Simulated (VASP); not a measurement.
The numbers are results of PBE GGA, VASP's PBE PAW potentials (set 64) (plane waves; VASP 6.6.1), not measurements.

VASP input:

**INCAR**
```
! general
SYSTEM=SiC
PREC  =Accurate
ENCUT =560
LREAL =Auto
LASPH =T

! electronic loop
EDIFF =1E-09
NELM  =100
ALGO  =Normal

! smearing
ISMEAR=0
SIGMA =0.01

! functional
GGA   =PE

! ions
ISIF  =2

! output
LWAVE =F
LCHARG=F
```

KPOINTS:
```
Regular mesh
0
Gamma
9 9 2
0 0 0
```

**POSCAR**
```
SiC
1.0
  3.0282530000   0.0000000000   0.0000000000
 -1.5141260000   2.6225440000   0.0000000000
  0.0000000000   0.0000000000  19.8056320000
Si C
8 8
Cartesian
 -0.0000011808   1.7483635408  17.3338891264
  1.5141281808   0.8741804592   7.4310731264
 -0.0000011808   1.7483635408  12.3783219437
  1.5141281808   0.8741804592   2.4755059437
  0.0000000000   0.0000000000   0.0017825069
  0.0000000000   0.0000000000   9.9045985069
  1.5141281808   0.8741804592  14.8562045632
 -0.0000011808   1.7483635408   4.9533885632
 -0.0000011808   1.7483635408   6.8157121402
  1.5141281808   0.8741804592  16.7185281402
  1.5141281808   0.8741804592   4.3318878310
 -0.0000011808   1.7483635408  14.2347038310
  0.0000000000   0.0000000000  11.7615745632
  0.0000000000   0.0000000000   1.8587585632
 -0.0000011808   1.7483635408  19.1902710138
  1.5141281808   0.8741804592   9.2874550138
```

POTCAR, in this order: Si C (PBE.64 set). Program: vasp_std.

### Question
Predict the energy per atom (σ→0), pressure.

### Answer

```
Quantity                       Result
---------------------  --------------
energy per atom (σ→0)  -7.500 eV/atom
pressure                    15.76 GPa
```

File OSZICAR:
```
...
DAV:  15    -0.119999835489E+03   -0.11477E-06   -0.88208E-08  2463   0.140E-03    0.318E-04
DAV:  16    -0.119999835562E+03   -0.73553E-07   -0.84396E-09  2613   0.555E-04    0.366E-04
DAV:  17    -0.119999835547E+03    0.15212E-07   -0.32399E-09  1997   0.258E-04    0.123E-04
DAV:  18    -0.119999835542E+03    0.54133E-08   -0.14517E-10  1545   0.650E-05    0.732E-05
DAV:  19    -0.119999835541E+03    0.11114E-08   -0.48594E-11  1519   0.325E-05    0.292E-05
DAV:  20    -0.119999835539E+03    0.13624E-08   -0.27068E-11  1455   0.251E-05    0.590E-06
DAV:  21    -0.119999835539E+03    0.45657E-09   -0.65118E-13  1381   0.122E-05
   1 F= -.11999984E+03 E0= -.11999984E+03  d E =-.278568E-53
```

The structure comes from a computed database's SiC entry, with its cell scaled down, so the pressure is that of compressed SiC; how it stands against other phases isn't given here. The cell was not relaxed at this level. The run is one of a series of settings (EDIFF = 1E-09, ENCUT = 560, KPOINTS 9×9×2 Γ-centred mesh against the base run), some of them coarse on purpose.
